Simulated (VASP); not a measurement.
Calculation: HSE06 screened hybrid, VASP's PBE PAW potentials (set 64) (plane waves; VASP 6.6.1).

Input for VASP

**INCAR**
```
SYSTEM  =  Sr8Ti8O23
PREC  =  Normal; ENCUT  =  400; LREAL  =  Auto
LASPH  =  .TRUE.; ISYM  =  0; NELECT  =  251.0
EDIFF  =  1E-5; NELM  =  50; NELMIN  =  4
ALGO  =  Normal; LMAXMIX  =  4
ISMEAR  =  0; SIGMA  =  0.05
GGA  =  PE; LHFCALC  =  .TRUE.; AEXX  =  0.25
HFSCREEN  =  0.2; PRECFOCK  =  Fast
ISPIN  =  2; NUPDOWN  =  1
ISIF  =  0
LWAVE  =  .FALSE.; LCHARG  =  .FALSE.; LORBIT  =  10
```

### KPOINTS
```
Automatic mesh
0
Gamma
1 1 1
0 0 0
```

POSCAR:
```
Sr8Ti8O23
1
    7.8928197810     0.0000000000     0.0000000000
    0.0000000000     7.8928197810     0.0000000000
    0.0000000000     0.0000000000     7.8928197810
Sr Ti O
8 8 23
Direct
  0.9736087876   0.9997038678   0.9922363475
  0.9844197734   0.0036989847   0.5045115131
  0.9783960390   0.5184375889   0.9946802112
  0.9876657899   0.5120273907   0.4993372746
  0.5172361573   0.9872363801   0.9931283150
  0.5098947647   0.9848107142   0.5088477044
  0.5019608632   0.5332640520   0.9957538858
  0.5009076163   0.5214263620   0.5081008827
  0.2501084889   0.2550564449   0.2312652023
  0.2482316444   0.2525785185   0.7671520297
  0.2425302455   0.7687652498   0.2533757825
  0.2439626402   0.7630368258   0.7422326329
  0.7287669883   0.2541796310   0.2581375859
  0.7369028520   0.2556498996   0.7464572986
  0.7458836582   0.7577619521   0.2515399103
  0.7489756365   0.7541415603   0.7489294118
  0.2485633825   0.0028099405   0.2903303296
  0.0250053573   0.2554953739   0.2815295040
  0.2683668870   0.2273143146   0.9997157596
  0.2525856199   0.0097163520   0.6961845874
  0.0107871807   0.2450551549   0.7349130123
  0.2861261868   0.4818156121   0.2647361057
  0.0052162156   0.7202495503   0.2425636041
  0.2516378021   0.7419601151   0.9994966066
  0.2493315727   0.4878308858   0.7291400533
  0.9984710425   0.7613981466   0.7596713171
  0.2453128913   0.7222924412   0.4967671529
  0.7803571868   0.0007797785   0.2492639167
  0.4963291827   0.2231601316   0.2937339235
  0.7591424793   0.2439065280   0.0016305074
  0.7421613747   0.0049723085   0.7524842041
  0.4927267309   0.2520683331   0.7043151285
  0.7751110639   0.2572996535   0.5006341325
  0.7510496953   0.4947788112   0.2390040603
  0.5011022653   0.7512113189   0.2480463850
  0.7459334471   0.7585319766   0.0014635006
  0.7466791890   0.5024354378   0.7624871926
  0.4961216512   0.7555931590   0.7542619874
  0.7506006501   0.7480282539   0.5005590406
```

POTCAR, in this order: Sr_sv Ti O (PBE.64 set). Program: vasp_gam. Read from the step before: WAVECAR. The INCAR's line for the spin-polarised start is left out here.

What VASP printed:

### OSZICAR
```
       N       E                     dE             d eps       ncg     rms          rms(c)
DAV:   1    -0.367489066719E+03   -0.36749E+03   -0.14309E+01   672   0.171E+01    0.124E+01
DAV:   2    -0.366503449691E+03    0.98562E+00   -0.29727E+00   704   0.642E+00    0.515E+00
DAV:   3    -0.366587009418E+03   -0.83560E-01   -0.62677E-01   744   0.259E+00    0.289E+00
DAV:   4    -0.366568387308E+03    0.18622E-01   -0.14279E-01   824   0.125E+00    0.172E+00
DAV:   5    -0.366568219306E+03    0.16800E-03   -0.35416E-02   832   0.622E-01    0.102E+00
DAV:   6    -0.366566838090E+03    0.13812E-02   -0.61288E-03   832   0.313E-01    0.530E-01
DAV:   7    -0.366566339454E+03    0.49864E-03   -0.28534E-03   800   0.182E-01    0.270E-01
DAV:   8    -0.366566221940E+03    0.11751E-03   -0.77767E-04   816   0.942E-02    0.148E-01
DAV:   9    -0.366566183237E+03    0.38703E-04   -0.26300E-04   776   0.567E-02    0.857E-02
DAV:  10    -0.366566172685E+03    0.10552E-04   -0.72075E-05   696   0.305E-02    0.477E-02
DAV:  11    -0.366566171882E+03    0.80305E-06   -0.27310E-05   504   0.198E-02
   1 F= -.36656617E+03 E0= -.36656617E+03  d E =-.576522E-18  mag=     1.0000
```

**OUTCAR**
```
------------------------ aborting loop because EDIFF is reached ----------------------------------------
  volume of cell :      491.70
      direct lattice vectors                 reciprocal lattice vectors
     7.892819781  0.000000000  0.000000000     0.126697432  0.000000000  0.000000000
     0.000000000  7.892819781  0.000000000     0.000000000  0.126697432  0.000000000
     0.000000000  0.000000000  7.892819781     0.000000000  0.000000000  0.126697432
 POSITION                                       TOTAL-FORCE (eV/Angst)
 -----------------------------------------------------------------------------------
      7.68452      7.89048      7.83154        -0.035253     -0.081128      0.028529
      7.76985      0.02920      3.98202        -0.116339      0.045965      0.022419
      7.72230      4.09193      7.85083        -0.112675      0.100546      0.102564
      7.79547      4.04134      3.94118        -0.049099     -0.005024     -0.075982
      4.08245      7.79208      7.83858        -0.021417     -0.093072      0.088625
      4.02451      7.77293      4.01624        -0.073899      0.106034     -0.054656
      3.96189      4.20896      7.85931         0.092855      0.034254      0.159446
      3.95357      4.11552      4.01035         0.038439     -0.049221     -0.165841
      1.97406      2.01311      1.82533        -0.116667      0.276870      0.121068
      1.95925      1.99356      6.05499        -0.117460     -0.122145     -0.051834
      1.91425      6.06773      1.99985         0.098493     -0.039177      0.053031
      1.92555      6.02251      5.85831         0.146477     -0.100312      0.011852
      5.75203      2.00619      2.03743         0.137038      0.001560     -0.050153
      5.81624      2.01780      5.89165         0.125080     -0.035479     -0.204942
      5.88713      5.98088      1.98536         0.077566     -0.170080     -0.056242
      5.91153      5.95230      5.91116        -0.038056     -0.005407      0.055280
      1.96187      0.02218      2.29152        -0.090457      0.022253     -0.135118
      0.19736      2.01658      2.22206         0.592628      0.052003     -0.218416
      2.11817      1.79415      7.89058        -0.064316      0.009843     -0.073937
      1.99361      0.07669      5.49486        -0.023426      0.210013      0.275263
      0.08514      1.93418      5.80054         0.285219      0.060299      0.148285
      2.25834      3.80288      2.08951        -0.125102     -0.622860     -0.209642
      0.04117      5.68480      1.91451        -0.111439      0.141283      0.058154
      1.98613      5.85616      7.88885         0.011022      0.202956     -0.122965
      1.96793      3.85036      5.75497        -0.026056     -0.249074      0.200837
      7.88075      6.00958      5.99595        -0.147008     -0.071715     -0.130916
      1.93621      5.70092      3.92089         0.012890      0.167874      0.176337
      6.15922      0.00615      1.96740        -0.088674     -0.266449      0.028554
      3.91744      1.76136      2.31839        -0.037584      0.029465     -0.136475
      5.99177      1.92511      0.01287        -0.162621      0.042194     -0.228479
      5.85775      0.03925      5.93922        -0.008222     -0.039831     -0.019480
      3.88900      1.98953      5.55903        -0.097544      0.005351      0.183634
      6.11781      2.03082      3.95141        -0.193074     -0.017676      0.353712
      5.92790      3.90520      1.88642        -0.170913      0.210886      0.081208
      3.95511      5.92918      1.95779         0.284099      0.174208     -0.005569
      5.88752      5.98696      0.01155         0.007525      0.016097     -0.209680
      5.89340      3.96563      6.01817        -0.003531      0.022135     -0.066280
      3.91580      5.96376      5.95325         0.124343     -0.014750     -0.082329
      5.92436      5.90405      3.95082        -0.002842      0.051312      0.150139
 -----------------------------------------------------------------------------------
    total drift:                                0.091595     -0.105020     -0.046189
  FREE ENERGIE OF THE ION-ELECTRON SYSTEM (eV)
  ---------------------------------------------------
  free  energy   TOTEN  =      -366.5661718815 eV

  energy  without entropy=     -366.5661718815  energy(sigma->0) =     -366.56617188

  exchange ACFDT corr.  =         0.00000000  see jH, gK, PRB 81, 115126

 total charge

# of ion       s       p       d       tot
------------------------------------------
    1        1.999   5.834   0.195   8.028
    2        2.000   5.843   0.196   8.039
    3        1.998   5.832   0.188   8.019
    4        1.998   5.838   0.184   8.020
    5        1.999   5.833   0.191   8.023
    6        2.002   5.849   0.207   8.058
    7        1.999   5.835   0.194   8.028
    8        1.999   5.842   0.195   8.036
    9        0.614   1.155   2.856   4.625
   10        0.585   1.099   2.780   4.464
   11        0.541   1.048   2.625   4.214
   12        0.513   1.012   2.568   4.094
   13        0.536   1.017   2.638   4.191
   14        0.524   1.052   2.560   4.136
   15        0.539   1.100   2.611   4.250
   16        0.538   1.142   2.642   4.323
   17        1.594   3.517   0.000   5.110
   18        1.598   3.484   0.000   5.082
   19        1.596   3.550   0.000   5.146
   20        1.589   3.515   0.000   5.105
   21        1.590   3.497   0.000   5.088
   22        1.597   3.490   0.000   5.086
   23        1.589   3.526   0.000   5.115
   24        1.586   3.505   0.000   5.091
   25        1.592   3.494   0.000   5.085
   26        1.587   3.540   0.000   5.127
   27        1.591   3.533   0.000   5.123
   28        1.589   3.531   0.000   5.120
   29        1.594   3.522   0.000   5.116
   30        1.586   3.505   0.000   5.091
   31        1.586   3.550   0.000   5.136
   32        1.590   3.515   0.000   5.105
   33        1.591   3.531   0.000   5.122
   34        1.588   3.517   0.000   5.105
   35        1.588   3.529   0.000   5.117
   36        1.585   3.565   0.000   5.150
   37        1.586   3.540   0.000   5.126
   38        1.585   3.547   0.000   5.132
   39        1.587   3.550   0.000   5.137
--------------------------------------------------
tot         56.946 136.384  22.830 216.160

 magnetization (x)

# of ion       s       p       d       tot
------------------------------------------
    1        0.000   0.000   0.002   0.002
    2        0.000   0.000   0.001   0.002
    3        0.000   0.000   0.002   0.002
...
```
(Selected blocks of OUTCAR.)

This is a single point at fixed atoms, not a relaxation: forces of up to 0.67 eV/Å remain under HSE06.  The cell is charged, with a uniform compensating background. The supercell is sampled at Γ alone, which is coarse: total energies, pressure and levels can be off, energies of defects by several tenths of an eV. The run has a spin-polarised start, and its total moment is held at 1 μB (NUPDOWN), so it doesn't show whether another spin state lies lower.

The cell is a supercell of cubic perovskite SrTiO3 with one oxygen atom removed (an oxygen vacancy), charge -1. The cell's shape comes from a PBE relaxation.
